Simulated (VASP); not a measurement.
All values below come from PBEsol GGA, VASP's PBE PAW potentials (set 64) (plane waves; VASP 6.6.1).

A VASP calculation is set up with these files.

**KPOINTS**
```
Automatic mesh
0
Gamma
11 11 6
0 0 0
```

INCAR:
```
# general
SYSTEM   =  Se
PREC     =  Accurate
ENCUT    =  500   # plane-wave cut-off (eV)
LREAL    =  .FALSE.
LASPH    =  .TRUE.

# electronic loop
EDIFF    =  1E-6
NELM     =  100
ALGO     =  Normal   # blocked Davidson
LMAXMIX  =  4   # l cut-off of mixed one-centre charges

# smearing
ISMEAR   =  1   # Methfessel-Paxton
SIGMA    =  0.1   # width (eV)

# functional
GGA      =  PS

# ions
IBRION   =  2   # conjugate gradients
NSW      =  40   # most ionic steps
ISIF     =  3   # ions, shape and volume
EDIFFG   =  -0.02
PSTRESS  =  450   # kbar

# output
LWAVE    =  .FALSE.
LCHARG   =  .FALSE.
```

File POSCAR:
```
Se
1.0
  1.5454209379  -2.6767237017   0.0000000000
  1.5454209379   2.6767237017   0.0000000000
  0.0000000000   0.0000000000   5.5134408335
Se
3
Cart
  2.0622800848  -1.7815053722   3.6756290601
  2.0571235817   0.0000000000   5.5134408335
  2.0622800848   1.7815053722   1.8378117734
```

POTCAR, in this order: Se (PBE.64 set). Program: vasp_std.

The run wrote:

### OSZICAR
```
       N       E                     dE             d eps       ncg     rms          rms(c)
DAV:   1     0.810264614271E+02    0.81026E+02   -0.79991E+03  2184   0.120E+03
DAV:   2    -0.501001458678E+01   -0.86036E+02   -0.82627E+02  3057   0.189E+02
DAV:   3    -0.910322284571E+01   -0.40932E+01   -0.40494E+01  2649   0.462E+01
DAV:   4    -0.912944895477E+01   -0.26226E-01   -0.26218E-01  2475   0.409E+00
DAV:   5    -0.912960910922E+01   -0.16015E-03   -0.16014E-03  2572   0.266E-01    0.117E+01
DAV:   6    -0.911787531702E+01    0.11734E-01   -0.24813E-03  2399   0.376E-01    0.708E+00
DAV:   7    -0.911220287742E+01    0.56724E-02   -0.45399E-03  2289   0.542E-01    0.632E-02
DAV:   8    -0.911217801569E+01    0.24862E-04   -0.58365E-05  2604   0.575E-02    0.263E-02
DAV:   9    -0.911217542380E+01    0.25919E-05   -0.19081E-05  2379   0.293E-02    0.811E-03
DAV:  10    -0.911217581116E+01   -0.38736E-06   -0.78190E-07  1402   0.678E-03
   1 F= 0.36994717E+01 E0= 0.36994971E+01  d E =0.369947E+01
```

### OUTCAR
```
------------------------ aborting loop because EDIFF is reached ----------------------------------------
  FORCE on cell =-STRESS in cart. coord.  units (eV):
  Direction    XX          YY          ZZ          XY          YZ          ZX
  --------------------------------------------------------------------------------------
  Total       12.8107000     12.8104714     12.8061084      0.0000000     -0.0000000      0.0000000
  in kB      449.9667183    449.9586892    449.8054417      0.0000000     -0.0000000      0.0000000
  external PRESSURE =      -0.0897169 kB  Pullay stress =     450.0000000 kB
  volume of cell :       45.61
      direct lattice vectors                 reciprocal lattice vectors
     1.545420938 -2.676723702  0.000000000     0.323536447 -0.186795522  0.000000000
     1.545420938  2.676723702  0.000000000     0.323536447  0.186795522  0.000000000
     0.000000000  0.000000000  5.513440833     0.000000000  0.000000000  0.181374940
 POSITION                                       TOTAL-FORCE (eV/Angst)
 -----------------------------------------------------------------------------------
      2.06228     -1.78151      3.67563        -0.006256     -0.010836     -0.000000
      2.05712      0.00000      0.00000         0.012513      0.000000     -0.000000
      2.06228      1.78151      1.83781        -0.006256      0.010836      0.000000
 -----------------------------------------------------------------------------------
    total drift:                               -0.000156     -0.000331      0.000011
  FREE ENERGIE OF THE ION-ELECTRON SYSTEM (eV)
  ---------------------------------------------------
  free  energy   TOTEN  =        -9.1121758112 eV

  energy  without entropy=       -9.1120998016  energy(sigma->0) =       -9.11215047
  enthalpy is  TOTEN    =         3.6994717150 eV   P V=       12.8116475262

 reached required accuracy - stopping structural energy minimisation
```
(Selected blocks of OUTCAR.)

OUTCAR:
```
 val. band max:        9.5538574813   @ k =  -0.0909   0.2727   0.1667

 cond. band min:       9.5741766758   @ k =   0.0909  -0.0000   0.0000


 Fermi energy:         9.5627684317

 k-point     1 :       0.0000    0.0000    0.0000
  band No.  band energies     occupation
      1     -10.0544      2.00000
      2      -5.3911      2.00000
      3      -5.3910      2.00000
      4       7.4840      2.00000
      5       7.4841      2.00000
      6       8.7670      2.00000
      7       8.7912      2.00000
      8       8.7912      2.00000
      9       8.8155      2.00000
     10      12.4546      0.00000
     11      12.4547      0.00000
     12      14.7378      0.00000
     13      15.2879      0.00000

 k-point     2 :       0.0909   -0.0000    0.0000
  band No.  band energies     occupation
      1      -9.8981      2.00000
      2      -5.2619      2.00000
      3      -5.2550      2.00000
      4       6.2751      2.00000
      5       6.8296      2.00000
      6       7.7775      2.00000
      7       8.4846      2.00000
      8       9.5742      0.80830
      9       9.6871     -0.07081
     10      11.4131     -0.00000
     11      12.1213      0.00000
     12      13.8873      0.00000
     13      15.6572      0.00000

 k-point     3 :       0.1818    0.0000    0.0000
  band No.  band energies     occupation
      1      -9.4326      2.00000
      2      -4.9128      2.00000
      3      -4.8471      2.00000
      4       4.0661      2.00000
      5       5.4898      2.00000
      6       6.7840      2.00000
      7       8.7109      2.00000
      8       9.0719      2.00000
      9       9.9055     -0.00001
     10      10.3622     -0.00000
     11      11.4017     -0.00000
     12      12.8457      0.00000
     13      14.5499      0.00000

 k-point     4 :       0.2727    0.0000    0.0000
  band No.  band energies     occupation
      1      -8.6694      2.00000
      2      -4.4908      2.00000
      3      -4.1888      2.00000
...
```

At this pressure the chains of trigonal selenium have merged: each atom has six almost equally distant neighbours (2.56 to 2.57 Å), and the crystal is a metal.

The compound is Se, started from the trigonal chain structure and relaxed under an external pressure of 45 GPa with its symmetry kept. Real selenium takes other phases at this pressure.
